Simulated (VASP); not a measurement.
Output of a VASP run:

File OSZICAR:
```
       N       E                     dE             d eps       ncg     rms          rms(c)
DAV:   1     0.545745849801E+03    0.54575E+03   -0.24937E+04  1816   0.225E+03
DAV:   2     0.551914851162E+02   -0.49055E+03   -0.47748E+03  1548   0.604E+02
DAV:   3    -0.310333485109E+02   -0.86225E+02   -0.85156E+02  1724   0.167E+02
DAV:   4    -0.355602751858E+02   -0.45269E+01   -0.45124E+01  1888   0.442E+01
DAV:   5    -0.356505840231E+02   -0.90309E-01   -0.90246E-01  1872   0.633E+00    0.113E+01
DAV:   6    -0.344757508051E+02    0.11748E+01   -0.33248E+00  2037   0.349E+01    0.776E+00
DAV:   7    -0.344488533932E+02    0.26897E-01   -0.26400E+00  1760   0.805E+00    0.343E+00
DAV:   8    -0.344373349544E+02    0.11518E-01   -0.85149E-02  1874   0.194E+00    0.149E+00
DAV:   9    -0.344347914599E+02    0.25435E-02   -0.31227E-02  2000   0.125E+00    0.196E-01
DAV:  10    -0.344348776961E+02   -0.86236E-04   -0.30405E-03  1853   0.650E-01    0.111E-01
DAV:  11    -0.344351343735E+02   -0.25668E-03   -0.64906E-04  1824   0.214E-01    0.608E-02
DAV:  12    -0.344351982853E+02   -0.63912E-04   -0.12155E-04  1784   0.127E-01    0.127E-02
DAV:  13    -0.344352095108E+02   -0.11226E-04   -0.30220E-05  1637   0.310E-02    0.586E-03
DAV:  14    -0.344352106627E+02   -0.11519E-05   -0.16959E-06  1272   0.112E-02    0.191E-03
DAV:  15    -0.344352110416E+02   -0.37887E-06   -0.91723E-07   962   0.491E-03
   1 F= -.34435211E+02 E0= -.34435211E+02  d E =-.226510E-11
```

**OUTCAR**
```
------------------------ aborting loop because EDIFF is reached ----------------------------------------
  FORCE on cell =-STRESS in cart. coord.  units (eV):
  Direction    XX          YY          ZZ          XY          YZ          ZX
  --------------------------------------------------------------------------------------
  Total        3.8018480      3.8018480      3.7017002      0.0000000      0.0000000      0.0000000
  in kB       39.1246661     39.1246661     38.0940486      0.0000000      0.0000000      0.0000000
  external PRESSURE =      38.7811269 kB  Pullay stress =       0.0000000 kB
  volume of cell :      155.69
      direct lattice vectors                 reciprocal lattice vectors
    -2.702736000  2.702736000  5.328285000     0.000000000  0.184997721  0.093838824
     2.702736000 -2.702736000  5.328285000     0.184997721  0.000000000  0.093838824
     2.702736000  2.702736000 -5.328285000     0.184997721  0.184997721  0.000000000
  FREE ENERGIE OF THE ION-ELECTRON SYSTEM (eV)
  ---------------------------------------------------
  free  energy   TOTEN  =       -34.4352110416 eV

  energy  without entropy=      -34.4352110416  energy(sigma->0) =      -34.43521104
```
(Selected blocks of OUTCAR.)

**POSCAR**
```
ZnGeP2
1
   -2.7027360000     2.7027360000     5.3282850000
    2.7027360000    -2.7027360000     5.3282850000
    2.7027360000     2.7027360000    -5.3282850000
Zn Ge P
2 2 4
Direct
  0.7500000000   0.2500000000   0.5000000000
  0.0000000000   0.0000000000   0.0000000000
  0.2500000000   0.7500000000   0.5000000000
  0.5000000000   0.5000000000   0.0000000000
  0.1295600000   0.6250000000   0.0045600000
  0.3750000000   0.3795600000   0.5045600000
  0.6204400000   0.1250000000   0.9954400000
  0.8750000000   0.8704400000   0.4954400000
```

### Question
Reconstruct the remaining input files.

### Answer
Several could match; the one computed here: the input of the run itself, PBE GGA, plane waves, VASP's PBE PAW potentials (set 64).

### INCAR
```
SYSTEM = ZnGeP2
PREC = Accurate
ENCUT = 300
EDIFF = 1E-6
NELM = 100
ALGO = Normal
LREAL = .FALSE.
LASPH = .TRUE.
ISMEAR = -1
SIGMA = 0.02
GGA = PE
LMAXMIX = 4
LWAVE = .FALSE.
LCHARG = .FALSE.
ISIF = 2
```

**KPOINTS**
```
Automatic mesh
0
Gamma
5 5 5
0 0 0
```

POTCAR, in this order: Zn Ge_d P (PBE.64 set). Program: vasp_std.

At this cut-off the stress carries a Pulay error, which pulls relaxed volumes low.

The structure comes from a computed database's ZnGeP2 entry; how it stands against other phases isn't given here. The cell was not relaxed at this level.
